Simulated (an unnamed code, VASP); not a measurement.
# Ru (twin(10-11) boundary in hcp Ru) in two plane-wave programs, part 2 of 3

Aim: how closely do two programs agree when they are given the same cell, functional and k mesh? Of the first pair: The structure shown is the start of the unnamed-code relaxation below; VASP solves that cell, so the two are compared at the walk's first step.

VASP 6.6.1 and the unnamed code.

So far: Set-up; the unnamed code: relaxation, PBE.

**3. VASP: single point, PBE, start cell, pair 1**

Level of this step: PBE; plane waves and PAW (Ru_pv) (VASP).

The same cell, functional, mesh and smearing now go to VASP, with its own data sets.

Lines of VASP's logs that name or quote its potential files are left out.

Input file INCAR:

```
SYSTEM = Ru
PREC = Accurate
ENCUT = 400
EDIFF = 1E-06
NELM = 120
ISMEAR = -1
SIGMA = 0.1
LREAL = .FALSE.
ALGO = Normal
GGA = PE
NBANDS = 173
LASPH = .TRUE.
LORBIT = 11
LWAVE = .FALSE.
LCHARG = .FALSE.
ISIF = 2
GGA_COMPAT = .FALSE.
KPAR = 4
```

Input file POSCAR:

```
Ru
1.0
    5.0651773167      0.0000000000      0.0000000000
    0.7227144463      2.6074963987      0.0000000000
    0.0000000000      0.0000000000     30.1856688041
Ru
20
Direct
    0.6718650062      0.4557340906      0.1656415179
    0.1334538692      0.7249396591      0.1769913079
    0.4413987431      0.0709672222      0.2337402907
    0.9029875984      0.3401727945      0.2450901137
    0.2109324138      0.6862003868      0.3018390965
    0.6725214117      0.9554058878      0.3131888865
    0.9804662857      0.3014334508      0.3699378693
    0.4420552034      0.5706389920      0.3812876592
    0.7499999564      0.9166666155      0.4380366420
    0.2115889404      0.1858721235      0.4493864651
    0.4420552034      0.5706389920      0.5174852378
    0.9804662857      0.3014334508      0.5288350278
    0.6725214117      0.9554058878      0.5855840106
    0.2109324138      0.6862003868      0.5969338336
    0.9029875984      0.3401727945      0.6536828164
    0.4413987431      0.0709672222      0.6650326064
    0.1334538692      0.7249396591      0.7217815892
    0.6718650062      0.4557340906      0.7331313791
    0.3639200011      0.1097065932      0.7898803951
    0.9023310170      0.8405010852      0.8012301850
```

Input file KPOINTS:

```
Automatic mesh
0
Gamma
9 9 1
0 0 0
```

Potentials, in the order of the species: Ru_pv (PBE family, release 64).

Command:

```
$ mpirun -np 4 vasp_std
```

Numbers of over 12 decimals in the logs are rounded to 6 here.

Log:

```text
[banner, memory and clock lines left out]
running    4 mpi-ranks, on    1 nodes
 distrk:  each k-point on    1 cores,    4 groups
 distr:  one band on    1 cores,    1 groups

 POSCAR found type information on POSCAR Ru
 POSCAR found :  1 types and      20 ions
|                                                                             |
|               ----> ADVICE to this user running VASP <----                  |
|                                                                             |
|     You have a (more or less) 'large supercell' and for larger cells it     |
|     might be more efficient to use real-space projection operators.         |
|     Therefore, try LREAL= Auto in the INCAR file.                           |
|     Mind: For very accurate calculation, you might also keep the            |
|     reciprocal projection scheme (i.e. LREAL=.FALSE.).                      |
|                                                                             |

 LDA part: xc-table for (Slater+PW92), standard interpolation
 POSCAR, INCAR and KPOINTS ok, starting setup
 FFT: planning ... GRIDC
 FFT: planning ... GRID_SOFT
 FFT: planning ... GRID
 WAVECAR not read
 entering main loop
       N       E                     dE             d eps       ncg     rms          rms(c)
DAV:   1     0.316303753347E+04    0.31630E+04   -0.15338E+05  9730   0.142E+03
DAV:   2    -0.613905236842E+02   -0.32244E+04   -0.31074E+04  9126   0.490E+02
DAV:   3    -0.187020709993E+03   -0.12563E+03   -0.11672E+03 10495   0.952E+01
DAV:   4    -0.192268804273E+03   -0.52481E+01   -0.50532E+01 10516   0.146E+01
DAV:   5    -0.192548159428E+03   -0.27936E+00   -0.27758E+00 11677   0.281E+00    0.522E+01
DAV:   6    -0.213990431879E+03   -0.21442E+02   -0.78325E+01 10018   0.428E+01    0.514E+01
DAV:   7    -0.416612405935E+03   -0.20262E+03   -0.46968E+02 11970   0.981E+01    0.118E+02
DAV:   8    -0.325984310489E+03    0.90628E+02   -0.25948E+02 11484   0.344E+01    0.890E+01
DAV:   9    -0.373239392841E+03   -0.47255E+02   -0.61475E+02 12553   0.602E+01    0.102E+02
DAV:  10    -0.225178219319E+03    0.14806E+03   -0.18762E+02 10956   0.498E+01    0.611E+01
DAV:  11    -0.195599061871E+03    0.29579E+02   -0.76613E+01 11319   0.331E+01    0.336E+01
DAV:  12    -0.191905117704E+03    0.36939E+01   -0.68619E+01 11103   0.307E+01    0.305E+01
DAV:  13    -0.181648851320E+03    0.10256E+02   -0.34597E+01 11018   0.225E+01    0.182E+01
DAV:  14    -0.180148472286E+03    0.15004E+01   -0.76025E+00 10588   0.129E+01    0.142E+01
[...]
DAV:  36    -0.179069125932E+03   -0.25595E-04   -0.17487E-05  8116   0.181E-02    0.275E-02
DAV:  37    -0.179069145164E+03   -0.19232E-04   -0.78760E-06  8101   0.143E-02    0.148E-02
DAV:  38    -0.179069230723E+03   -0.85559E-04   -0.93980E-06  6653   0.102E-02    0.127E-02
DAV:  39    -0.179069243911E+03   -0.13188E-04   -0.20052E-06  6178   0.645E-03    0.561E-03
DAV:  40    -0.179069256018E+03   -0.12107E-04   -0.12615E-06  5286   0.503E-03    0.553E-03
DAV:  41    -0.179069288068E+03   -0.32050E-04   -0.58463E-06  6065   0.660E-03    0.833E-03
DAV:  42    -0.179069291964E+03   -0.38964E-05   -0.13863E-06  5821   0.417E-03    0.364E-03
DAV:  43    -0.179069292844E+03   -0.88009E-06   -0.32909E-07  5106   0.210E-03
   1 F= -.17906929E+03 E0= -.17872099E+03  d E =-.696613E+00
```

Hardware: 4 MPI ranks of Intel Xeon 6975P-C (Granite Rapids), shared host.

OUTCAR, selected parts (step 3):

```text
ion  position               nearest neighbor table
   1  0.672  0.456  0.166-   2 2.65   2 2.65   4 2.65   2 2.65   3 2.71   3 2.71
   2  0.133  0.725  0.177-   1 2.65   1 2.65   3 2.65   3 2.65   1 2.65   4 2.71   4 2.71
   3  0.441  0.071  0.234-   4 2.65   4 2.65   2 2.65   2 2.65   6 2.65   4 2.65   1 2.71   1 2.71
                             5 2.71   5 2.71
   4  0.903  0.340  0.245-   3 2.65   3 2.65   5 2.65   5 2.65   1 2.65   3 2.65   6 2.71   6 2.71
                             2 2.71   2 2.71
   5  0.211  0.686  0.302-   8 2.65   6 2.65   4 2.65   4 2.65   6 2.65   6 2.65   7 2.71   7 2.71
                             3 2.71   3 2.71
   6  0.673  0.955  0.313-   5 2.65   7 2.65   7 2.65   5 2.65   5 2.65   3 2.65   4 2.71   4 2.71
                             8 2.71   8 2.71
   7  0.980  0.301  0.370-   8 2.65   8 2.65   6 2.65   6 2.65   8 2.65  10 2.65   5 2.71   5 2.71
                             9 2.71   9 2.71
   8  0.442  0.571  0.381-   5 2.65   9 2.65   9 2.65   7 2.65   7 2.65   7 2.65   6 2.71   6 2.71
                            10 2.71  10 2.71
   9  0.750  0.917  0.438-   8 2.65   8 2.65  10 2.65  10 2.65  10 2.65   7 2.71   7 2.71  11 3.14
                            11 3.14  12 3.26  12 3.26
  10  0.212  0.186  0.449-  12 2.65   9 2.65   9 2.65   9 2.65   7 2.65  11 2.71  11 2.71   8 2.71
                             8 2.71
  11  0.442  0.571  0.517-  12 2.65  12 2.65  12 2.65  14 2.65  13 2.71  13 2.71  10 2.71  10 2.71
                             9 3.14   9 3.14
  12  0.980  0.301  0.529-  10 2.65  11 2.65  11 2.65  13 2.65  13 2.65  11 2.65  14 2.71  14 2.71
                             9 3.26   9 3.26
  13  0.673  0.955  0.586-  14 2.65  12 2.65  12 2.65  16 2.65  14 2.65  14 2.65  11 2.71  11 2.71
                            15 2.71  15 2.71
  14  0.211  0.686  0.597-  15 2.65  15 2.65  13 2.65  13 2.65  13 2.65  11 2.65  16 2.71  16 2.71
                            12 2.71  12 2.71
  15  0.903  0.340  0.654-  18 2.65  16 2.65  16 2.65  14 2.65  14 2.65  16 2.65  17 2.71  17 2.71
                            13 2.71  13 2.71
  16  0.441  0.071  0.665-  15 2.65  15 2.65  17 2.65  17 2.65  13 2.65  15 2.65  18 2.71  18 2.71
                            14 2.71  14 2.71
  17  0.133  0.725  0.722-  18 2.65  18 2.65  16 2.65  16 2.65  18 2.65  20 2.65  15 2.71  15 2.71
                            19 2.71  19 2.71
  18  0.672  0.456  0.733-  15 2.65  17 2.65  17 2.65  17 2.65  19 2.65  19 2.65  16 2.71  16 2.71
                            20 2.71  20 2.71
  19  0.364  0.110  0.790-  20 2.65  20 2.65  20 2.65  18 2.65  18 2.65  17 2.71  17 2.71
  20  0.902  0.841  0.801-  19 2.65  19 2.65  19 2.65  17 2.65  18 2.71  18 2.71

  LATTYP: Found a base centered orthorhombic cell.
 ALAT       =     2.7058000000
 B/A-ratio  =     3.6079206828
 C/A-ratio  =    11.1559127814

 Subroutine GETGRP returns: Found  2 space group operations
 (whereof  1 operations were pure point group operations)

The static configuration has the point symmetry C_1 .
 The point group associated with its full space group is C_1h.

 Found     25 irreducible k-points:

   k-points           NKPTS =     25   k-points in BZ     NKDIM =     25   number of bands    NBANDS=    173

   dimension x,y,z NGX =    36 NGY =   18 NGZ =  200
   dimension x,y,z NGXF=    72 NGYF=   36 NGZF=  400

   ENCUT  =  400.0 eV  29.40 Ry    5.42 a.u.   8.26  4.41 49.23*2*pi/ulx,y,z

   NELECT =     280.0000    total number of electrons

 k-points in reciprocal lattice and weights: Automatic mesh
   0.00000000  0.00000000  0.00000000       0.012
   0.11111111  0.00000000  0.00000000       0.025
   0.22222222  0.00000000  0.00000000       0.025
   0.33333333  0.00000000  0.00000000       0.025
   0.44444444  0.00000000  0.00000000       0.025
   0.00000000  0.11111111  0.00000000       0.049
   0.22222222  0.11111111  0.00000000       0.049
   0.33333333  0.11111111  0.00000000       0.049
   0.44444444  0.11111111  0.00000000       0.049
[...]
-0.44444444  0.44444444  0.00000000       0.049
  -0.33333333  0.44444444  0.00000000       0.049

 average (electrostatic) potential at core
       1 -72.4066       2 -72.4893       3 -72.9067       4 -72.9710       5 -72.8690
       6 -72.8781       7 -72.9098       8 -72.8974       9 -72.7433      10 -72.7620
      11 -72.7339      12 -72.7345      13 -72.8483      14 -72.9235      15 -72.8782
      16 -72.8573      17 -72.9596      18 -72.9062      19 -72.4817      20 -72.4028

 E-fermi :   7.2105

 k-point     1 :       0.0000    0.0000    0.0000
  band No.  band energies     occupation
    ...
    142       6.9500      1.86239
    143       6.9802      1.81826
    144       7.0007      1.78153
    145       7.2768      0.68023
    146       7.3113      0.53491
    147       7.3406      0.42822
    148       7.6097      0.03627
    149       7.6594      0.02221
    150       7.7196      0.01224
    151       7.7549      0.00861
    ...

 k-point     2 :       0.1111    0.0000    0.0000
  band No.  band energies     occupation
    ...
    142       7.0055      1.77191
    143       7.0911      1.53502
    144       7.1053      1.48226
    145       7.1578      1.25773
    146       7.2421      0.84329
    147       7.3994      0.26275
    148       7.4812      0.12513
    149       7.5569      0.06074
    150       7.7618      0.00804
    151       7.8093      0.00501
    ...

 k-point     3 :       0.2222    0.0000    0.0000
  band No.  band energies     occupation
    ...
    141       6.9613      1.84722
    142       7.0614      1.63265
    143       7.0744      1.59184
    144       7.2048      1.02869
    145       7.3023      0.57075
    146       7.4363      0.18939
    147       7.5327      0.07674
    148       7.6391      0.02715
    149       7.7905      0.00604
    150       7.8228      0.00438
    ...

  Total       -5.6239267     -4.1098763     -8.4486059      0.4545670     -0.0883890      0.3189001
  in kB      -22.6011771    -16.5165815    -33.9528676      1.8267930     -0.3552137      1.2815811
  external PRESSURE =     -24.3568754 kB  Pullay stress =       0.0000000 kB

  energy-cutoff  :      400.00
  volume of cell :      398.68
      direct lattice vectors                 reciprocal lattice vectors
     5.065177317  0.000000000  0.000000000     0.197426455 -0.054720287  0.000000000
     0.722714446  2.607496399  0.000000000     0.000000000  0.383509638  0.000000000
     0.000000000  0.000000000 30.185668804     0.000000000  0.000000000  0.033128304

 POSITION                                       TOTAL-FORCE (eV/Angst)
 -----------------------------------------------------------------------------------
      3.73248      1.18833      5.00000         0.151930     -0.042110      0.860776
      1.19989      1.89028      5.34260        -0.156020      0.043244      0.199256
      2.28705      0.18505      7.05561         0.192699     -0.053410     -0.621693
      4.81964      0.88700      7.39821        -0.131219      0.036370     -0.915161
      1.56434      1.78927      9.11121         0.019415     -0.005381     -0.080607
      4.09693      2.49122      9.45382        -0.010707      0.002968     -0.006868
      5.18409      0.78599     11.16682        -0.131239      0.036375      0.421632
      2.65150      1.48794     11.50942        -0.033190      0.009199      0.549009
      4.46137      2.39020     13.22243        -0.027992      0.007759      1.393730
      1.20607      0.48466     13.56503         0.056287     -0.015601      0.100769
      2.65150      1.48794     15.62064         0.002881     -0.000798     -1.059411
      5.18409      0.78599     15.96324         0.051854     -0.014372     -0.648296
      4.09693      2.49122     17.67625         0.095118     -0.026364     -0.161511
      1.56434      1.78927     18.01885        -0.121712      0.033735     -0.475127
      4.81964      0.88700     19.73185        -0.014095      0.003907     -0.048896
      2.28705      0.18505     20.07445         0.007716     -0.002139      0.012936
      1.19989      1.89028     21.78746        -0.142698      0.039551      0.912445
      3.73248      1.18833     22.13006         0.205296     -0.056901      0.614610
      1.92261      0.28606     23.84307        -0.162058      0.044917     -0.189044
      5.17791      2.19160     24.18567         0.147736     -0.040948     -0.858550
 -----------------------------------------------------------------------------------
    total drift:                                0.000654     -0.000183      0.000394

  FREE ENERGIE OF THE ION-ELECTRON SYSTEM (eV)
  ---------------------------------------------------
  free  energy   TOTEN  =      -179.0692928444 eV

  energy  without entropy=     -178.3726799577  energy(sigma->0) =     -178.72098640

 total charge
# of ion       s       p       d       tot
------------------------------------------
    1        0.375   6.186   5.953  12.514
    2        0.385   6.220   5.948  12.553
    3        0.404   6.308   5.944  12.655
    4        0.401   6.312   5.937  12.650
    5        0.406   6.314   5.955  12.675
    6        0.405   6.313   5.955  12.673
    7        0.404   6.315   5.944  12.664
    8        0.406   6.315   5.943  12.664
    9        0.373   6.261   5.911  12.545
   10        0.402   6.292   5.926  12.620
   11        0.386   6.273   5.919  12.578
   12        0.386   6.272   5.932  12.590
   13        0.408   6.313   5.950  12.671
   14        0.403   6.317   5.940  12.660
   15        0.406   6.313   5.952  12.671
   16        0.406   6.315   5.955  12.675
   17        0.401   6.312   5.938  12.650
   18        0.404   6.308   5.943  12.655
   19        0.385   6.220   5.948  12.553
   20        0.375   6.186   5.953  12.514
--------------------------------------------------
tot          7.921 125.665 118.845 252.431

[... 3 further parts left out ...]
```

**4. Differences**

Known differences besides the potentials themselves: the data sets hold 320 valence electrons in the unnamed code (on its PAW soft_1 files) and 280 in VASP; the cutoff is 420 eV in the unnamed code and 400 eV in VASP. Total energies have different zeros and are not compared.

Forces on 8 of the 20 atoms, those with the largest forces and the largest differences (eV/Å; atoms numbered as in POSCAR):

```csv
atom,"unnamed code x, y, z","VASP x, y, z"
Ru1,"0.153, -0.042, 0.867","0.152, -0.042, 0.861"
Ru3,"0.192, -0.053, -0.620","0.193, -0.053, -0.622"
Ru4,"-0.131, 0.036, -0.914","-0.131, 0.036, -0.915"
Ru9,"-0.026, 0.007, 1.392","-0.028, 0.008, 1.394"
Ru11,"0.000, 0.000, -1.057","0.003, -0.001, -1.059"
Ru17,"-0.143, 0.040, 0.911","-0.143, 0.040, 0.912"
Ru19,"-0.162, 0.045, -0.195","-0.162, 0.045, -0.189"
Ru20,"0.148, -0.041, -0.865","0.148, -0.041, -0.859"
```

The forces differ by 2.0 meV/Å r.m.s., which is 0.5 % of the r.m.s. force of 0.377 eV/Å (both taken over all components).

[end of part 2 of 3]

[Lines on the potential files, build, host, timing and source positions are cut from VASP's logs without a mark.]

[Logs are printed without paths, hosts, clocks, repeated set-up lines and the standing remarks that a program may print on its own settings, such as how far it seeks lower states.]

[Hosts, paths, dates, database ids (printed as entryN), source tags and the programs' standing remarks are cut or masked in the printed files.]

[VASP runs that did not converge can be left out without a line of their own.]
